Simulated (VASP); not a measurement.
Computed with PW91 GGA, VASP's PBE PAW potentials (set 64) (plane waves; VASP 6.6.1).

The input files of a VASP run:

**INCAR**
```
SYSTEM = Mg2Si
PREC = Accurate
ENCUT = 520
EDIFF = 1E-7
NELM = 100
ALGO = Normal
LREAL = .FALSE.
LASPH = .TRUE.
ISMEAR = 0
SIGMA = 0.05
GGA = 91
LWAVE = .FALSE.
LCHARG = .FALSE.
ISIF = 2
```

### KPOINTS
```
Automatic
0
G
 6 6 6
0 0 0
```

POSCAR:
```
Mg2Si
3.2418520
  0.0000000000   0.9999999713   0.9999999713
  0.9999999713   0.0000000000   0.9999999713
  0.9999999713   0.9999999713   0.0000000000
Mg Si
2 1
Cart
  0.4999999857   0.4999999857   0.4999999857
  1.4999999570   1.4999999570   1.4999999570
  1.9999999427   0.9999999713   0.9999999713
```

POTCAR, in this order: Mg Si (PBE.64 set). Program: vasp_std.

What VASP printed:

**OUTCAR**
```
 ion  position               nearest neighbor table
   1  0.250  0.250  0.250-   3 2.81   3 2.81   3 2.81   3 2.81   2 3.24   2 3.24   2 3.24   2 3.24
                             2 3.24   2 3.24
   2  0.750  0.750  0.750-   3 2.81   3 2.81   3 2.81   3 2.81   1 3.24   1 3.24   1 3.24   1 3.24
                             1 3.24   1 3.24
   3  0.000  0.000  0.000-   2 2.81   2 2.81   2 2.81   1 2.81   2 2.81   1 2.81   1 2.81   1 2.81
  LATTYP: Found a face centered cubic cell.
 ALAT       =     6.4837038142
 Subroutine PRICEL returns:
 Original cell was already a primitive cell.
 Subroutine GETGRP returns: Found 48 space group operations
The static configuration has the point symmetry O_h .
The dynamic configuration has the point symmetry O_h .
 Subroutine INISYM returns: Found 48 space group operations
 Subroutine IBZKPT returns following result:
 Found     16 irreducible k-points:

 Following reciprocal coordinates:
            Coordinates               Weight
  0.000000  0.000000  0.000000      1.000000
  0.166667  0.000000  0.000000      8.000000
  0.333333  0.000000  0.000000      8.000000
  0.500000  0.000000  0.000000      4.000000
  0.166667  0.166667  0.000000      6.000000
  0.333333  0.166667  0.000000     24.000000
...
```

**OSZICAR**
```
       N       E                     dE             d eps       ncg     rms          rms(c)
DAV:   1     0.548912506808E+01    0.54891E+01   -0.27103E+03   256   0.713E+02
DAV:   2    -0.904958997518E+01   -0.14539E+02   -0.14365E+02   336   0.632E+01
DAV:   3    -0.944276477856E+01   -0.39317E+00   -0.39317E+00   336   0.118E+01
DAV:   4    -0.944485049758E+01   -0.20857E-02   -0.20857E-02   416   0.109E+00
DAV:   5    -0.944485230284E+01   -0.18053E-05   -0.18053E-05   304   0.265E-02    0.335E+00
DAV:   6    -0.892882002169E+01    0.51603E+00   -0.13874E+00   296   0.481E+00    0.180E+00
DAV:   7    -0.886534067964E+01    0.63479E-01   -0.40405E-01   328   0.281E+00    0.880E-01
DAV:   8    -0.886569611718E+01   -0.35544E-03   -0.10220E-02   272   0.790E-01    0.212E-01
DAV:   9    -0.886568476277E+01    0.11354E-04   -0.15977E-04   384   0.946E-02    0.142E-01
DAV:  10    -0.886574728808E+01   -0.62525E-04   -0.16746E-04   280   0.710E-02    0.502E-02
DAV:  11    -0.886574122217E+01    0.60659E-05   -0.12571E-05   320   0.177E-02    0.220E-02
DAV:  12    -0.886574013189E+01    0.10903E-05   -0.10191E-05   272   0.149E-02    0.506E-03
DAV:  13    -0.886574020699E+01   -0.75100E-07   -0.55070E-07   320   0.418E-03
   1 F= -.88657402E+01 E0= -.88657401E+01  d E =-.136241E-06
```

File OUTCAR:
```
------------------------ aborting loop because EDIFF is reached ----------------------------------------
  FORCE on cell =-STRESS in cart. coord.  units (eV):
  Direction    XX          YY          ZZ          XY          YZ          ZX
  --------------------------------------------------------------------------------------
  Total       -1.2139086     -1.2139086     -1.2139086     -0.0000000      0.0000000     -0.0000000
  in kB      -28.5421737    -28.5421737    -28.5421737     -0.0000000      0.0000000     -0.0000000
  external PRESSURE =     -28.5421737 kB  Pullay stress =       0.0000000 kB
  volume of cell :       68.14
      direct lattice vectors                 reciprocal lattice vectors
     0.000000000  3.241851907  3.241851907    -0.154232832  0.154232832  0.154232832
     3.241851907  0.000000000  3.241851907     0.154232832 -0.154232832  0.154232832
     3.241851907  3.241851907  0.000000000     0.154232832  0.154232832 -0.154232832
  FREE ENERGIE OF THE ION-ELECTRON SYSTEM (eV)
  ---------------------------------------------------
  free  energy   TOTEN  =        -8.8657402070 eV

  energy  without entropy=       -8.8657400707  energy(sigma->0) =       -8.86574014
```
(Selected blocks of OUTCAR.)

The compound is Mg2Si in the antifluorite structure. This cell is one point of a volume scan, at 1.06 of the reference volume.
